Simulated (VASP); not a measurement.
Calculation: PBEsol GGA, VASP's PBE PAW potentials (set 64) (plane waves; VASP).

VASP ran on this input.

KPOINTS:
```
k-points along high-symmetry lines
10
Line-mode
Reciprocal
  0.000000   0.000000   0.000000 ! GAMMA
  0.500000  -0.000000   0.000000 ! M

  0.500000  -0.000000   0.000000 ! M
  0.333333   0.333333   0.000000 ! K

  0.333333   0.333333   0.000000 ! K
  0.000000   0.000000   0.000000 ! GAMMA

  0.000000   0.000000   0.000000 ! GAMMA
  0.000000   0.000000   0.500000 ! A

  0.000000   0.000000   0.500000 ! A
  0.500000  -0.000000   0.500000 ! L

  0.500000  -0.000000   0.500000 ! L
  0.333333   0.333333   0.500000 ! H

  0.333333   0.333333   0.500000 ! H
  0.000000   0.000000   0.500000 ! A

  0.500000  -0.000000   0.500000 ! L
  0.500000  -0.000000   0.000000 ! M

  0.333333   0.333333   0.500000 ! H
  0.333333   0.333333   0.000000 ! K
```

### INCAR
```
SYSTEM = MoS
PREC = Accurate
ENCUT = 400
EDIFF = 1E-7
NELM = 100
ALGO = Normal
LREAL = .FALSE.
LASPH = .TRUE.
ISMEAR = 0
SIGMA = 0.05
GGA = PS
LMAXMIX = 4
LWAVE = .FALSE.
LCHARG = .FALSE.
LORBIT = 11
ICHARG = 11
```

### POSCAR
```
MoS
1
    3.9203374284    -0.0000000000     0.0000000000
   -1.9601687142     3.3951114614     0.0000000000
    0.0000000000    -0.0000000000     5.3518221544
Mo S
2 2
Direct
  0.3333330000   0.6666670000   0.9730570157
  0.6666670000   0.3333330000   0.4730570157
  0.3333330000   0.6666670000   0.4019429843
  0.6666670000   0.3333330000   0.9019429843
```

POTCAR, in this order: Mo_sv S (PBE.64 set). Program: vasp_std. Read from the step before: CHGCAR.

The resulting files:

File OSZICAR:
```
       N       E                     dE             d eps       ncg     rms          rms(c)
DAV:   1     0.314737263408E+03    0.31474E+03   -0.21827E+04  4936   0.133E+03
DAV:   2    -0.200700356492E+02   -0.33481E+03   -0.33097E+03  5288   0.397E+02
DAV:   3    -0.323598355012E+02   -0.12290E+02   -0.11986E+02  5808   0.682E+01
DAV:   4    -0.325582850308E+02   -0.19845E+00   -0.19776E+00  4984   0.858E+00
DAV:   5    -0.325636855357E+02   -0.54005E-02   -0.53986E-02  5760   0.114E+00
DAV:   6    -0.325638296090E+02   -0.14407E-03   -0.14407E-03  4968   0.177E-01
DAV:   7    -0.325638363753E+02   -0.67662E-05   -0.67661E-05  5856   0.315E-02
DAV:   8    -0.325638366114E+02   -0.23618E-06   -0.23565E-06  4288   0.558E-03
DAV:   9    -0.325638366231E+02   -0.11643E-07   -0.11789E-07  4472   0.125E-03
   1 F= -.32563837E+02 E0= -.32561626E+02  d E =-.442166E-02
```

File OUTCAR:
```
 val. band max:        8.8856905032   @ k =   0.1111   0.1111   0.0000

 cond. band min:       8.8933768370   @ k =   0.5000   0.0000   0.0000



 k-point     1 :       0.0000    0.0000    0.0000
  band No.  band energies     occupation
      1     -52.0892      2.00000
      2     -52.0717      2.00000
      3     -26.4459      2.00000
      4     -26.2999      2.00000
      5     -26.2998      2.00000
      6     -26.2675      2.00000
      7     -26.2543      2.00000
      8     -26.2543      2.00000
      9      -6.5882      2.00000
     10      -5.5890      2.00000
     11       2.7530      2.00000
     12       2.8340      2.00000
     13       2.8340      2.00000
     14       2.9206      2.00000
     15       2.9207      2.00000
     16       4.3237      2.00000
     17       6.9719      2.00000
     18       6.9720      2.00000
     19       9.0466      0.00001
     20       9.0467      0.00001
     21       9.7075      0.00000
     22      10.0175      0.00000
     23      10.5789      0.00000
     24      12.4405      0.00000

 k-point     2 :       0.0556    0.0000    0.0000
  band No.  band energies     occupation
      1     -52.0890      2.00000
      2     -52.0717      2.00000
      3     -26.4445      2.00000
      4     -26.3016      2.00000
      5     -26.3005      2.00000
      6     -26.2687      2.00000
      7     -26.2562      2.00000
      8     -26.2544      2.00000
      9      -6.5658      2.00000
     10      -5.5785      2.00000
     11       2.7589      2.00000
     12       2.7981      2.00000
     13       2.8574      2.00000
     14       2.9182      2.00000
     15       2.9509      2.00000
     16       4.3263      2.00000
     17       6.9269      2.00000
     18       6.9517      2.00000
     19       9.0364      0.00005
     20       9.0722      0.00000
     21       9.7592      0.00000
     22      10.0262      0.00000
     23      10.6850      0.00000
     24      12.2291      0.00000

...
```

The density is held fixed in this step, so its total energy and stress have no physical meaning. The bands are those of a metal, run without spin polarisation: bands cross the Fermi level, so the "val. band max" and "cond. band min" in OUTCAR are only the levels nearest to it on this path and don't bound a gap.

The structure was generated: MoS was put into the wurtzite type (P6_3mc), which need not be its known phase. It was relaxed first, which changed the volume by -33 %.
